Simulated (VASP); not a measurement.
Data:

```
CELL_PARAMETERS angstrom
      1.66896     0.96358     6.36054
     -1.66896     0.96358     6.36054
      0.00000    -1.92715     6.36054
ATOMIC_POSITIONS crystal
  In 0.50000 0.50000 0.50000
  Ag 0.00000 0.00000 0.00000
  O  0.89007 0.89007 0.89007
  O  0.10993 0.10993 0.10993
```

Calculation: PBE GGA, VASP's PBE PAW potentials (set 64) (plane waves; VASP 6.6.1). Numerical set-up: 500 eV cut-off, Gaussian smearing of 0.050 eV, potentials In_d Ag O.

Unless said otherwise, spin-orbit coupling is left out, though it shifts the bands of the heavy elements here.

Q: Predict the band gap (along the path) with the smallest direct gap where there is one.

A: 
```
Property                                Value
------------------------------------  -------
band gap (along the path)             0.22 eV
smallest direct gap (along the path)  0.91 eV
```

Total energies compare only between runs with the same potentials, cut-off and functional.

The structure comes from a computed database's InAgO2 entry (R-3m); how it stands against other phases isn't given here. It was relaxed first.
